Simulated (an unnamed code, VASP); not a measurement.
# NaCaF3: VASP beside the unnamed code, part 2 of 2

Aim: how closely do two programs agree when they are given the same cell, functional and k mesh? The cell is generated by rule, not measured, and may not be a known phase. The cell is taken from a series of runs on this material, whose earlier steps may have relaxed, scaled, displaced or heated it; both programs get it as it stands.

VASP 6.6.1 and the unnamed code.

So far: Set-up; the unnamed code: zone-centre phonons, PBE with D3(BJ).

## Step 3: VASP: zone-centre phonons, PBE with D3(BJ)

Level of this step: PBE with D3(BJ); plane waves and PAW (Na_pv, Ca_sv, F); invented cell (VASP).

The same cell, functional and mesh now go to VASP, with its own data sets.

Lines of VASP's logs that name or quote its potential files are left out.

The input, INCAR:

```
SYSTEM = NaCaF3
PREC = Accurate
ENCUT = 600
EDIFF = 1E-08
NELM = 120
ISMEAR = 0
SIGMA = 0.01
LREAL = .FALSE.
ALGO = Normal
GGA = PE
IVDW = 12
NBANDS = 25
LORBIT = 11
LWAVE = .FALSE.
LCHARG = .FALSE.
ISIF = 2
IBRION = 6
NFREE = 2
POTIM = 0.015
NSW = 1
LASPH = .TRUE.
GGA_COMPAT = .FALSE.
EFERMI = MIDGAP
KPAR = 2
```

The input, POSCAR:

```
NaCaF3
1.0
    4.3977833632      0.0000000000      0.0000000000
    0.0000000000      4.3977833632      0.0000000000
    0.0000000000      0.0000000000      4.3977833632
Na Ca F
1 1 3
Direct
    0.0000000000      0.0000000000      0.0000000000
    0.5000000000      0.5000000000      0.5000000000
    0.0000000000      0.5000000000      0.5000000000
    0.5000000000      0.0000000000      0.5000000000
    0.5000000000      0.5000000000      0.0000000000
```

The input, KPOINTS:

```
Automatic mesh
0
Gamma
6 6 6
0 0 0
```

Potentials, in the order of the species: Na_pv, Ca_sv and F (PBE family, release 64).

The run is started by

```
$ mpirun -np 2 vasp_std
```

Numbers of over 12 decimals in the logs are rounded to 6 here.

Log:

```text
[banner, memory and clock lines left out]
running    2 mpi-ranks, on    1 nodes
 distrk:  each k-point on    1 cores,    2 groups
 distr:  one band on    1 cores,    1 groups

 POSCAR found type information on POSCAR NaCaF
 POSCAR found :  3 types and       5 ions
 LDA part: xc-table for (Slater+PW92), standard interpolation
 POSCAR, INCAR and KPOINTS ok, starting setup
 FFT: planning ... GRIDC
 FFT: planning ... GRID_SOFT
 FFT: planning ... GRID
 WAVECAR not read
 entering main loop
       N       E                     dE             d eps       ncg     rms          rms(c)
DAV:   1     0.463752354347E+03    0.46375E+03   -0.21879E+04  1032   0.176E+03
DAV:   2     0.158129318164E+02   -0.44794E+03   -0.43338E+03  1197   0.472E+02
DAV:   3    -0.255952576545E+02   -0.41408E+02   -0.41258E+02  1099   0.152E+02
DAV:   4    -0.281432974832E+02   -0.25480E+01   -0.25442E+01  1882   0.288E+01
DAV:   5    -0.281786209802E+02   -0.35323E-01   -0.35321E-01  1176   0.248E+00    0.101E+01
DAV:   6    -0.252812587549E+02    0.28974E+01   -0.12237E+01  1063   0.206E+01    0.384E+00
DAV:   7    -0.251120387165E+02    0.16922E+00   -0.45364E-01  1562   0.590E+00    0.213E+00
DAV:   8    -0.249865232997E+02    0.12552E+00   -0.21275E-01  1494   0.915E+00    0.359E-01
DAV:   9    -0.249869363718E+02   -0.41307E-03   -0.34010E-02  1142   0.144E+00    0.220E-01
DAV:  10    -0.249871880643E+02   -0.25169E-03   -0.22263E-03  1230   0.419E-01    0.362E-02
DAV:  11    -0.249871385199E+02    0.49544E-04   -0.36000E-04  1311   0.205E-01    0.236E-02
DAV:  12    -0.249871528411E+02   -0.14321E-04   -0.81342E-05  1493   0.570E-02    0.964E-03
DAV:  13    -0.249871526739E+02    0.16728E-06   -0.31686E-06  1285   0.180E-02    0.364E-03
DAV:  14    -0.249871524458E+02    0.22809E-06   -0.13485E-06  1208   0.823E-03    0.595E-04
DAV:  15    -0.249871524409E+02    0.48781E-08   -0.11531E-07  1393   0.230E-03    0.462E-04
DAV:  16    -0.249871524382E+02    0.27003E-08   -0.30518E-08  1058   0.109E-03
   1 F= -.25612281E+02 E0= -.25612281E+02  d E =0.000000E+00
[... from here on, the cycles between the ionic steps are left out ...]
   2 F= -.25612324E+02 E0= -.25612324E+02  d E =0.000000E+00
   3 F= -.25612324E+02 E0= -.25612324E+02  d E =0.000000E+00
   4 F= -.25611141E+02 E0= -.25611141E+02  d E =0.000000E+00
   5 F= -.25611141E+02 E0= -.25611141E+02  d E =0.000000E+00
   6 F= -.25611041E+02 E0= -.25611041E+02  d E =0.000000E+00
   7 F= -.25611041E+02 E0= -.25611041E+02  d E =0.000000E+00
   8 F= -.25612279E+02 E0= -.25612279E+02  d E =0.000000E+00
 Finite differences progress:
  Degree of freedom:   4/  4
  Displacement:        1/  2
  Total:               7/  8
 bond charge predicted
       N       E                     dE             d eps       ncg     rms          rms(c)
DAV:   1    -0.249818700221E+02    0.52807E-02   -0.45199E+00  3205   0.130E+01    0.155E-01
DAV:   2    -0.249875435418E+02   -0.56735E-02   -0.61627E-02  3375   0.155E+00    0.937E-02
DAV:   3    -0.249872712768E+02    0.27226E-03   -0.58487E-04  4205   0.193E-01    0.540E-02
DAV:   4    -0.249871412876E+02    0.12999E-03   -0.48802E-04  3517   0.170E-01    0.145E-02
DAV:   5    -0.249871505855E+02   -0.92979E-05   -0.95207E-05  3359   0.580E-02    0.105E-02
DAV:   6    -0.249871509681E+02   -0.38268E-06   -0.32689E-06  4295   0.129E-02    0.650E-03
DAV:   7    -0.249871506717E+02    0.29642E-06   -0.24113E-06  3610   0.141E-02    0.130E-03
DAV:   8    -0.249871507201E+02   -0.48380E-07   -0.54618E-07  3332   0.456E-03    0.112E-03
DAV:   9    -0.249871507458E+02   -0.25679E-07   -0.37213E-08  3737   0.161E-03    0.224E-04
DAV:  10    -0.249871507499E+02   -0.41327E-08   -0.75987E-09  2557   0.752E-04
   9 F= -.25612279E+02 E0= -.25612279E+02  d E =0.000000E+00
 Finite differences progress:
  Degree of freedom:   4/  4
  Displacement:        2/  2
  Total:               8/  8
```

Parts of OUTCAR (step 3):

```text
ion  position               nearest neighbor table
   1  0.000  0.000  0.000-
   2  0.500  0.500  0.500-   3 2.20   4 2.20   5 2.20   5 2.20   4 2.20   3 2.20
   3  0.000  0.500  0.500-   2 2.20   2 2.20
   4  0.500  0.000  0.500-   2 2.20   2 2.20
   5  0.500  0.500  0.000-   2 2.20   2 2.20

  LATTYP: Found a simple cubic cell.
 ALAT       =     4.3977833632

 Subroutine GETGRP returns: Found 48 space group operations
 (whereof 48 operations were pure point group operations)

The static configuration has the point symmetry O_h .

 Found     20 irreducible k-points:

   k-points           NKPTS =     20   k-points in BZ     NKDIM =     20   number of bands    NBANDS=     25

   dimension x,y,z NGX =    36 NGY =   36 NGZ =   36
   dimension x,y,z NGXF=    72 NGYF=   72 NGZF=   72

   ENCUT  =  600.0 eV  44.10 Ry    6.64 a.u.   8.78  8.78  8.78*2*pi/ulx,y,z

   NELECT =      38.0000    total number of electrons

 k-points in reciprocal lattice and weights: Automatic mesh
   0.00000000  0.00000000  0.00000000       0.005
   0.16666667  0.00000000  0.00000000       0.028
   0.33333333  0.00000000  0.00000000       0.028
   0.50000000  0.00000000  0.00000000       0.014
   0.16666667  0.16666667  0.00000000       0.056
   0.33333333  0.16666667  0.00000000       0.111
   0.50000000  0.16666667  0.00000000       0.056
   0.33333333  0.33333333  0.00000000       0.056
   0.50000000  0.33333333  0.00000000       0.056
[...]
0.50000000  0.50000000  0.33333333       0.028
   0.50000000  0.50000000  0.50000000       0.005

 Edisp (eV)   -0.62513

 average (electrostatic) potential at core
       1 -49.6853       2 -46.4373       3 -78.1368       4 -78.1368       5 -78.1370

 E-fermi :  -0.0259

 k-point     1 :       0.0000    0.0000    0.0000
  band No.  band energies     occupation
    ...
     15      -2.9584      2.00000
     16      -2.9583      2.00000
     17      -2.7089      2.00000
     18      -2.7089      2.00000
     19      -2.7088      2.00000
     20       2.5026      0.00000
     21       6.8710      0.00000
     22       6.8710      0.00000
     23       6.8715      0.00000
     24       8.2481      0.00000
    ...

 k-point     2 :       0.1667    0.0000    0.0000
  band No.  band energies     occupation
    ...
     15      -3.0017      2.00000
     16      -2.9854      2.00000
     17      -2.9843      2.00000
     18      -2.7281      2.00000
     19      -2.7280      2.00000
     20       2.8379      0.00000
     21       6.9040      0.00000
     22       6.9775      0.00000
     23       6.9776      0.00000
     24       7.8533      0.00000
    ...

 k-point     3 :       0.3333    0.0000    0.0000
  band No.  band energies     occupation
    ...
     15      -3.1268      2.00000
     16      -3.1263      2.00000
     17      -3.0386      2.00000
     18      -2.7518      2.00000
     19      -2.7518      2.00000
     20       3.6990      0.00000
     21       6.5271      0.00000
     22       6.9728      0.00000
     23       7.1769      0.00000
     24       7.1770      0.00000
    ...

 Edisp (eV)   -0.62513

  Total       0.06842     0.06945     0.06927     0.00000     0.00000     0.00000
[...]
POSITION                                       TOTAL-FORCE (eV/Angst)
 -----------------------------------------------------------------------------------
      0.00000      0.00000      0.00000         0.000000      0.012223      0.000000
      2.19889      2.19889      2.19889         0.000000     -0.004201      0.000000
      0.00000      2.18389      2.19889         0.000000      0.000462      0.000000
      2.19889      0.00000      2.19889         0.000000     -0.014996      0.000000
      2.19889      2.19889      0.00000         0.000000      0.006513      0.000000
 -----------------------------------------------------------------------------------
    total drift:                                0.000000     -0.000639      0.000000

  FREE ENERGIE OF THE ION-ELECTRON SYSTEM (eV)
  ---------------------------------------------------
  free  energy   TOTEN  =       -25.6122788310 eV

  energy  without entropy=      -25.6122788310  energy(sigma->0) =      -25.61227883

 Eigenvectors and eigenvalues of the dynamical matrix
 ----------------------------------------------------

   1 f  =   13.781827 THz    86.593775 2PiTHz  459.712274 cm-1    56.997032 meV
             X         Y         Z           dx          dy          dz
      0.000000  0.000000  0.000000     0.004459   -0.000041    0.000000
      2.198892  2.198892  2.198892     0.513226   -0.004697   -0.000000
      0.000000  2.198892  2.198892    -0.854927   -0.000484   -0.000000
      2.198892  0.000000  2.198892     0.052893    0.007825    0.000000
      2.198892  2.198892  0.000000     0.052893   -0.000484   -0.000000

   2 f  =   13.781827 THz    86.593775 2PiTHz  459.712274 cm-1    56.997032 meV
             X         Y         Z           dx          dy          dz
      0.000000  0.000000  0.000000    -0.000041   -0.004459   -0.000000
      2.198892  2.198892  2.198892    -0.004697   -0.513226    0.000000
      0.000000  2.198892  2.198892     0.007825   -0.052893    0.000000
      2.198892  0.000000  2.198892    -0.000484    0.854927    0.000000
      2.198892  2.198892  0.000000    -0.000484   -0.052893    0.000000

   3 f  =   13.781827 THz    86.593775 2PiTHz  459.712274 cm-1    56.997032 meV
             X         Y         Z           dx          dy          dz
      0.000000  0.000000  0.000000     0.000000    0.000000   -0.004459
      2.198892  2.198892  2.198892     0.000000    0.000000   -0.513247
      0.000000  2.198892  2.198892    -0.000000    0.000000   -0.052895
      2.198892  0.000000  2.198892     0.000000   -0.000000   -0.052895
      2.198892  2.198892  0.000000     0.000000    0.000000    0.854963

   4 f  =    5.412534 THz    34.007956 2PiTHz  180.542712 cm-1    22.384433 meV
             X         Y         Z           dx          dy          dz
      0.000000  0.000000  0.000000    -0.390245    0.053331    0.000927
      2.198892  2.198892  2.198892     0.628748   -0.085925   -0.001493
      0.000000  2.198892  2.198892     0.325284    0.055363    0.000962
      2.198892  0.000000  2.198892    -0.405115   -0.044453    0.000962
      2.198892  2.198892  0.000000    -0.405115    0.055363   -0.000772

   5 f  =    5.412534 THz    34.007956 2PiTHz  180.542712 cm-1    22.384433 meV
             X         Y         Z           dx          dy          dz
      0.000000  0.000000  0.000000     0.016560    0.114638    0.376457
      2.198892  2.198892  2.198892    -0.026682   -0.184700   -0.606534
      0.000000  2.198892  2.198892    -0.013804    0.119006    0.390802
      2.198892  0.000000  2.198892     0.017191   -0.095555    0.390802
      2.198892  2.198892  0.000000     0.017191    0.119006   -0.313791

   6 f  =    5.412534 THz    34.007956 2PiTHz  180.542712 cm-1    22.384433 meV
             X         Y         Z           dx          dy          dz
      0.000000  0.000000  0.000000     0.050703    0.373028   -0.115824
      2.198892  2.198892  2.198892    -0.081691   -0.601009    0.186612
      0.000000  2.198892  2.198892    -0.042263    0.387242   -0.120238
      2.198892  0.000000  2.198892     0.052635   -0.310933   -0.120238
      2.198892  2.198892  0.000000     0.052635    0.387242    0.096544

   7 f  =    0.048647 THz     0.305656 2PiTHz    1.622679 cm-1     0.201186 meV
             X         Y         Z           dx          dy          dz
      0.000000  0.000000  0.000000    -0.441385    0.076820   -0.007789
      2.198892  2.198892  2.198892    -0.569004    0.099031   -0.010041
      0.000000  2.198892  2.198892    -0.391672    0.067217   -0.006815
      2.198892  0.000000  2.198892    -0.386208    0.068168   -0.006815
      2.198892  2.198892  0.000000    -0.386208    0.067217   -0.006912

   8 f  =    0.048647 THz     0.305656 2PiTHz    1.622679 cm-1     0.201186 meV
             X         Y         Z           dx          dy          dz
      0.000000  0.000000  0.000000     0.077070    0.435553   -0.071667
      2.198892  2.198892  2.198892     0.099353    0.561486   -0.092389
      0.000000  2.198892  2.198892     0.068389    0.381105   -0.062708
      2.198892  0.000000  2.198892     0.067435    0.386497   -0.062708
      2.198892  2.198892  0.000000     0.067435    0.381105   -0.063596

   9 f  =    0.048647 THz     0.305656 2PiTHz    1.622679 cm-1     0.201186 meV
             X         Y         Z           dx          dy          dz
      0.000000  0.000000  0.000000     0.004716    0.071935    0.442251
      2.198892  2.198892  2.198892     0.006079    0.092734    0.570120
      0.000000  2.198892  2.198892     0.004184    0.062942    0.386966
      2.198892  0.000000  2.198892     0.004126    0.063833    0.386966
      2.198892  2.198892  0.000000     0.004126    0.062942    0.392441

  10 f/i=    2.271513 THz    14.272339 2PiTHz   75.769528 cm-1     9.394220 meV
             X         Y         Z           dx          dy          dz
      0.000000  0.000000  0.000000    -0.000000    0.000000   -0.000000
      2.198892  2.198892  2.198892    -0.000000    0.000000    0.000000
      0.000000  2.198892  2.198892    -0.000000   -0.041067   -0.381299
      2.198892  0.000000  2.198892    -0.594075   -0.000000    0.381299
      2.198892  2.198892  0.000000     0.594075    0.041067    0.000000

  11 f/i=    2.271513 THz    14.272339 2PiTHz   75.769528 cm-1     9.394220 meV
             X         Y         Z           dx          dy          dz
      0.000000  0.000000  0.000000    -0.000000    0.000000   -0.000000
      2.198892  2.198892  2.198892     0.000000    0.000000   -0.000000
      0.000000  2.198892  2.198892     0.000000    0.127533    0.581279
      2.198892  0.000000  2.198892    -0.381903    0.000000   -0.581279
      2.198892  2.198892  0.000000     0.381903   -0.127533   -0.000000

  12 f/i=    2.271513 THz    14.272339 2PiTHz   75.769528 cm-1     9.394220 meV
             X         Y         Z           dx          dy          dz
      0.000000  0.000000  0.000000    -0.000000    0.000000    0.000000
      2.198892  2.198892  2.198892    -0.000000    0.000000    0.000000
      0.000000  2.198892  2.198892    -0.000000   -0.694297    0.129326
      2.198892  0.000000  2.198892    -0.035011    0.000000   -0.129326
      2.198892  2.198892  0.000000     0.035011    0.694297    0.000000

  13 f/i=    3.712215 THz    23.324534 2PiTHz  123.826160 cm-1    15.352480 meV
             X         Y         Z           dx          dy          dz
      0.000000  0.000000  0.000000    -0.217175   -0.772591   -0.000848
      2.198892  2.198892  2.198892     0.003768    0.013405    0.000015
      0.000000  2.198892  2.198892     0.015189    0.404211    0.000444
      2.198892  0.000000  2.198892     0.113623    0.054033    0.000444
      2.198892  2.198892  0.000000     0.113623    0.404211    0.000059

  14 f/i=    3.712215 THz    23.324534 2PiTHz  123.826160 cm-1    15.352480 meV
             X         Y         Z           dx          dy          dz
      0.000000  0.000000  0.000000     0.024184   -0.005918   -0.802148
      2.198892  2.198892  2.198892    -0.000420    0.000103    0.013917
      0.000000  2.198892  2.198892    -0.001691    0.003096    0.419675
      2.198892  0.000000  2.198892    -0.012653    0.000414    0.419675
      2.198892  2.198892  0.000000    -0.012653    0.003096    0.056101

  15 f/i=    3.712215 THz    23.324534 2PiTHz  123.826160 cm-1    15.352480 meV
             X         Y         Z           dx          dy          dz
      0.000000  0.000000  0.000000     0.772212   -0.217096    0.024883
      2.198892  2.198892  2.198892    -0.013398    0.003767   -0.000432
      0.000000  2.198892  2.198892    -0.054007    0.113582   -0.013019
      2.198892  0.000000  2.198892    -0.404013    0.015183   -0.013019
      2.198892  2.198892  0.000000    -0.404013    0.113582   -0.001740

 ELASTIC MODULI CONTR FROM IONIC RELAXATION (kBar)
 Direction    XX          YY          ZZ          XY          YZ          ZX
 --------------------------------------------------------------------------------
 XX           0.0000      0.0000      0.0000      0.0000      0.0000      0.0000
 YY           0.0000      0.0000      0.0000      0.0000      0.0000      0.0000
 ZZ           0.0000      0.0000      0.0000      0.0000      0.0000      0.0000
 XY           0.0000      0.0000      0.0000      0.0000      0.0000      0.0000
 YZ           0.0000      0.0000      0.0000      0.0000      0.0000      0.0000
 ZX           0.0000      0.0000      0.0000      0.0000      0.0000      0.0000
 --------------------------------------------------------------------------------

 total charge
# of ion       s       p       d       tot
------------------------------------------
    1        0.012   5.952   0.000   5.964
    2        2.035   5.897   0.294   8.226
    3        1.729   4.372   0.000   6.101
    4        1.729   4.372   0.000   6.101
    5        1.729   4.372   0.000   6.101
--------------------------------------------------
tot          7.235  24.965   0.294  32.493

[... 3 further parts left out ...]
```

CONTCAR:

```
NaCaF3
   1.00000000000000
     4.3977833632000003    0.0000000000000000    0.0000000000000000
     0.0000000000000000    4.3977833632000003    0.0000000000000000
     0.0000000000000000    0.0000000000000000    4.3977833632000003
  Na              Ca              F
     1     1     3
Direct
     0.0000000000000000    0.0000000000000000    0.0000000000000000
     0.5000000000000000    0.5000000000000000    0.5000000000000000
     0.0000000000000000    0.4965891907897242    0.5000000000000000
     0.5000000000000000    0.0000000000000000    0.5000000000000000
     0.5000000000000000    0.5000000000000000    0.0000000000000000
```

The last energy, forces, stress and levels in OUTCAR belong to the last displaced cell, not to the cell of POSCAR.

Levels, forces or a CONTCAR printed for this step are those of its last displaced cell, not of the structure at rest.

## Step 4: Differences

Known differences besides the potentials themselves: fixed occupations in the unnamed code, narrow Gaussian smearing in VASP; the data sets hold 40 valence electrons in the unnamed code (on its default PAW (the set named soft_2) files) and 38 in VASP; the cutoff is 420 eV in the unnamed code and 600 eV in VASP; the unnamed code takes the dispersion share of the force constants at frozen C6 weights, VASP differentiates the full forces; VASP uses finite displacements, the unnamed code perturbation theory. Total energies have different zeros and are not compared.

Both answers:

```tsv
quantity	unnamed code	VASP	difference
optical mode 1 to 3 (imaginary, printed as negative) (cm⁻¹)	-124.6	-123.8	-0.8
optical mode 4 to 6 (imaginary, printed as negative) (cm⁻¹)	-67.9	-75.8	+7.9
optical mode 7 to 9 (cm⁻¹)	182.7	180.5	+1.17 %
optical mode 10 to 12 (cm⁻¹)	448.3	459.7	-2.48 %
```

Modes are paired by rising frequency, not by their patterns, so a pair may set unlike modes beside each other; they are those without the splitting of longitudinal modes.

## Step 5: Results

```yaml
r_m_s_difference_of_the_optical_zone_centre_modes_each_program_s_sorted_by_frequency_zone_centre_phonons_pbe_with_d3_bj: 7.0 cm⁻¹
difference_in_optical_mode_10_to_12_zone_centre_phonons_pbe_with_d3_bj: -2.5 %
```

In words: The r.m.s. difference of the optical zone-centre modes, each program's sorted by frequency is 7.0 cm⁻¹ (zone-centre phonons, PBE with D3(BJ)). The data sets hold unlike numbers of valence electrons (40 in the unnamed code and 38 in VASP), so part of the differences may come from the potentials. Among the rows given in per cent, the largest difference of the zone-centre phonons, PBE with D3(BJ) pair is in optical mode 10 to 12, -2.5 %. How closely two codes agree says nothing of how well the functional describes the real material.

[Lines on the potential files, build, host, timing and source positions are cut from VASP's logs without a mark.]

[Logs are printed without paths, hosts, clocks, repeated set-up lines and the standing remarks that a program may print on its own settings, such as how far it seeks lower states.]

[Hosts, paths, dates, database ids (printed as entryN), source tags and the programs' standing remarks are cut or masked in the printed files.]

[VASP runs that did not converge can be left out without a line of their own.]
